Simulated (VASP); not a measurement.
# Settings for Rh₁₂N: harmonic vibrations of an adsorbate

Rh₁₂N, slab, 13 atoms in the cell. PBE, harmonic vibrations; PAW potentials Rh_pv, N (PBE set). VASP 6.6.1.

Wanted: frequencies followed through the series within 15 cm⁻¹.

Atoms left free: the adsorbate.

Frequencies followed through the series: the series on displacements ran at EDIFF 0.0001, whose force noise it holds too.

The series start from Electronic threshold EDIFF (eV): 1e-6; Force threshold of the relaxation (eV/Å): -0.02; Displacement POTIM (Å): 0.015; Displacements per direction (NFREE): 2. Each series keeps the choices made before it, and each single choice may use up half of a tolerance. Times cover all steps of a run.

## Electronic threshold EDIFF (eV)

| Electronic threshold EDIFF (eV) | Frequencies followed through the series, largest deviation (cm⁻¹) | Time (s) |
|---|---|---|
| 0.0001 | 5 | 361 |
| 1e-5 | 3 | 381 |
| 1e-6 | 0 | 406 |
| 1e-7 (reference) | 0 | 439 |

Chosen: 0.0001, the loosest value from which every tighter one stays within half of the tolerance.

## Force threshold of the relaxation (eV/Å)

| Force threshold of the relaxation (eV/Å) | Frequencies followed through the series, largest deviation (cm⁻¹) | Time (s) |
|---|---|---|
| -0.1 | 3 | 282 |
| -0.05 | 2 | 300 |
| -0.02 | 0 | 361 |
| -0.01 (reference) | 0 | 385 |

Chosen: -0.1.

## Displacement POTIM (Å)

| Displacement POTIM (Å) | Frequencies followed through the series, largest deviation (cm⁻¹) | Time (s) |
|---|---|---|
| 0.015 | 0 | 282 |
| 0.005 | 21 | 280 |
| 0.04 | 6 | 330 |

Chosen: 0.015; no other choice that stays within half of the tolerance saves 30 % of the time.

## Displacements per direction (NFREE)

| Displacements per direction (NFREE) | Frequencies followed through the series, largest deviation (cm⁻¹) | Time (s) |
|---|---|---|
| 1 | 9 | 251 |
| 2 | 2 | 282 |
| 4 (reference) | 0 | 408 |

Chosen: 2.

## All choices together

| Input | Frequencies followed through the series, largest deviation (cm⁻¹) | Time (s) |
|---|---|---|
| program defaults (naive) | 6 | 344 |
| chosen settings | 7 | 282 |
| reference settings throughout | 0 | 628 |

The tolerance is met.

Values of the reference run: Frequencies followed through the series: 554, 401.8, 401.8 cm⁻¹.

## The input

INCAR.step1:
```
  PREC = Accurate
  ENCUT = 400
  EDIFF = 1E-7
  ISMEAR = 1
  SIGMA = 0.1
  LREAL = False
  LASPH = True
  NELM = 100
  ALGO = Normal
  LWAVE = False
  LCHARG = False
  KPAR = 2
  IBRION = 2
  NSW = 100
  ISIF = 2
  EDIFFG = -0.1
  POTIM = 0.5
```

INCAR.step2:
```
  PREC = Accurate
  ENCUT = 400
  EDIFF = 1E-4
  ISMEAR = 1
  SIGMA = 0.1
  LREAL = False
  LASPH = True
  NELM = 100
  ALGO = Normal
  LWAVE = False
  LCHARG = False
  KPAR = 2
  IBRION = 5
  NFREE = 2
  POTIM = 0.015
  NSW = 1
```

KPOINTS:
```
k-points
0
Gamma
  4 4 1
```

POSCAR.step1:
```
Rh12N
1.0
    5.3679304187      0.0000000000      0.0000000000
    2.6839652093      4.6487641083      0.0000000000
    0.0000000000      0.0000000000     19.5528968335
Rh N
12 1
Selective dynamics
Direct
    0.1666666667      0.1666666667      0.3068599017  F F F
    0.6666666667      0.1666666667      0.3068599017  F F F
    0.1666666667      0.6666666667      0.3068599017  F F F
    0.6666666667      0.6666666667      0.3068599017  F F F
   -0.1666666667      0.3333333333      0.4189378426  T T T
    0.3333333333      0.3333333333      0.4189378426  T T T
   -0.1666666667      0.8333333333      0.4189378426  T T T
    0.3333333333      0.8333333333      0.4189378426  T T T
    0.0000000000      0.0000000000      0.5310157836  T T T
    0.5000000000      0.0000000000      0.5310157836  T T T
    0.0000000000      0.5000000000      0.5310157836  T T T
    0.5000000000      0.5000000000      0.5310157836  T T T
    0.1666666667      0.1666666667      0.6057563988  T T T
```

POSCAR.step2:
```
Rh12N
1.0
    5.3679304187      0.0000000000      0.0000000000
    2.6839652093      4.6487641083      0.0000000000
    0.0000000000      0.0000000000     19.5528968335
Rh N
12 1
Selective dynamics
Direct
    0.1666666667      0.1666666667      0.3068599017  F F F
    0.6666666667      0.1666666667      0.3068599017  F F F
    0.1666666667      0.6666666667      0.3068599017  F F F
    0.6666666667      0.6666666667      0.3068599017  F F F
    0.8333672449      0.3333163775      0.4179744475  F F F
    0.3333163775      0.3333163775      0.4179744475  F F F
    0.8333333333      0.8333333333      0.4188126329  F F F
    0.3333163775      0.8333672449      0.4179744475  F F F
    0.9990447946      0.9990447946      0.5354228034  F F F
    0.5019104108      0.9990447946      0.5354228034  F F F
    0.9990447946      0.5019104108      0.5354228034  F F F
    0.5000000000      0.5000000000      0.5287448034  F F F
    0.1666666667      0.1666666667      0.5932576361  T T T
```

Commands (each step's output is kept before the next begins):
```
cat potpaw_PBE.64/Rh_pv/POTCAR potpaw_PBE.64/N/POTCAR > POTCAR
cp INCAR.step1 INCAR
cp POSCAR.step1 POSCAR
mpirun -np 8 vasp_std > vasp.out
# POSCAR: the relaxed cell, only the named atoms free
cp INCAR.step2 INCAR
cp POSCAR.step2 POSCAR
mpirun -np 8 vasp_std > vasp.out
```

The naive input happens to agree within the tolerance here, in 344 s.

Limits: the slab is thin and the surface cell small, so the value carries both errors.

The chosen input took VASP 6.6.1 282 s on 8 cores (Intel Xeon 6975P-C (Granite Rapids)), a shared host.

## An input that fails: forces noisier than the displacements they should show

It runs to its end, but against the unchanged starting input it is off by 25 cm⁻¹ in the frequencies followed through the series.

Changes against the starting input:
```
(step 2)
- EDIFF = 1e-06
+ EDIFF = 0.01
```
